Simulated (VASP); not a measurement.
Calculation: PBE GGA, VASP's PBE PAW potentials (set 64) (plane waves; VASP 6.6.1).

A VASP calculation is set up with these files.

### POSCAR
```
NiO
4.2125860
  0.0000000000   0.5000000326   0.5000000326
  0.5000000326   0.0000000000   0.5000000326
  0.5000000326   0.5000000326   0.0000000000
Ni O
1 1
Direct
  0.0000000000   0.0000000000   0.0000000000
  0.5000000000   0.5000000000   0.5000000000
```

### INCAR
```
# general
SYSTEM   =  NiO
PREC     =  Accurate
ENCUT    =  500
LREAL    =  F
LASPH    =  T

# electronic loop
EDIFF    =  1E-6
NELM     =  100
ALGO     =  Normal
LMAXMIX  =  4

# smearing
ISMEAR   =  0
SIGMA    =  0.05

# functional
GGA      =  PE

# spin
ISPIN    =  2

# output
LWAVE    =  F
LCHARG   =  T
LORBIT   =  10
```

### KPOINTS
```
Automatic mesh
0
Gamma
10 10 10
0 0 0
```

POTCAR, in this order: Ni O (PBE.64 set). Program: vasp_std. The INCAR's line for the spin-polarised start is left out here.

The resulting files:

### OSZICAR
```
       N       E                     dE             d eps       ncg     rms          rms(c)
DAV:   1     0.801766305276E+02    0.80177E+02   -0.76192E+03  2588   0.147E+03
DAV:   2    -0.885783244536E+01   -0.89034E+02   -0.79501E+02  2634   0.277E+02
DAV:   3    -0.137063398427E+02   -0.48485E+01   -0.46650E+01  2749   0.719E+01
DAV:   4    -0.137572813650E+02   -0.50942E-01   -0.50913E-01  2740   0.737E+00
DAV:   5    -0.137583987204E+02   -0.11174E-02   -0.11173E-02  2753   0.112E+00    0.152E+01
DAV:   6    -0.126891329272E+02    0.10693E+01   -0.20727E+01  2725   0.891E+01    0.193E+01
DAV:   7    -0.114839352964E+02    0.12052E+01   -0.64633E+00  2828   0.712E+01    0.595E+00
DAV:   8    -0.114750869130E+02    0.88484E-02   -0.41948E-01  2946   0.108E+01    0.395E+00
DAV:   9    -0.114768712873E+02   -0.17844E-02   -0.58027E-02  3544   0.503E+00    0.112E+00
DAV:  10    -0.114780885547E+02   -0.12173E-02   -0.88568E-03  3145   0.126E+00    0.288E-01
DAV:  11    -0.114781864085E+02   -0.97854E-04   -0.28109E-04  2782   0.256E-01    0.140E-01
DAV:  12    -0.114781853633E+02    0.10451E-05   -0.15591E-04  3318   0.367E-01    0.401E-02
DAV:  13    -0.114781979228E+02   -0.12559E-04   -0.39480E-05  2866   0.914E-02    0.257E-02
DAV:  14    -0.114781975776E+02    0.34519E-06   -0.47960E-06  3126   0.561E-02
   1 F= -.11478198E+02 E0= -.11477489E+02  d E =-.141739E-02  mag=     1.7938
```

File OUTCAR:
```
------------------------ aborting loop because EDIFF is reached ----------------------------------------
  FORCE on cell =-STRESS in cart. coord.  units (eV):
  Direction    XX          YY          ZZ          XY          YZ          ZX
  --------------------------------------------------------------------------------------
  Total        0.0283285      0.0283285      0.0283285      0.0000000      0.0000000      0.0000000
  in kB        2.4285550      2.4285550      2.4285550      0.0000000      0.0000000      0.0000000
  external PRESSURE =       2.4285550 kB  Pullay stress =       0.0000000 kB
  volume of cell :       18.69
      direct lattice vectors                 reciprocal lattice vectors
     0.000000000  2.106293137  2.106293137    -0.237383862  0.237383862  0.237383862
     2.106293137  0.000000000  2.106293137     0.237383862 -0.237383862  0.237383862
     2.106293137  2.106293137  0.000000000     0.237383862  0.237383862 -0.237383862
 POSITION                                       TOTAL-FORCE (eV/Angst)
 -----------------------------------------------------------------------------------
      0.00000      0.00000      0.00000        -0.000000     -0.000000     -0.000000
      2.10629      2.10629      2.10629         0.000000      0.000000      0.000000
 -----------------------------------------------------------------------------------
    total drift:                                0.000000     -0.000000     -0.000000
  FREE ENERGIE OF THE ION-ELECTRON SYSTEM (eV)
  ---------------------------------------------------
  free  energy   TOTEN  =       -11.4781975776 eV

  energy  without entropy=      -11.4767801832  energy(sigma->0) =      -11.47748888

 total charge

# of ion       s       p       d       tot
------------------------------------------
    1        0.324   0.386   8.225   8.936
    2        1.558   3.412   0.000   4.971
--------------------------------------------------
tot          1.883   3.798   8.225  13.907

 magnetization (x)

# of ion       s       p       d       tot
------------------------------------------
    1        0.011   0.015   1.447   1.473
    2        0.027   0.248   0.000   0.275
--------------------------------------------------
tot          0.039   0.263   1.447   1.749
```
(Selected blocks of OUTCAR.)

The run has a spin-polarised start. Other spin orders were not tried in this run. With one Ni atom per cell the result is ferromagnetic, and it comes out metallic; real NiO is an antiferromagnetic insulator.

The structure comes from a computed database's NiO entry (Fm-3m); how it stands against other phases isn't given here. It was relaxed first.
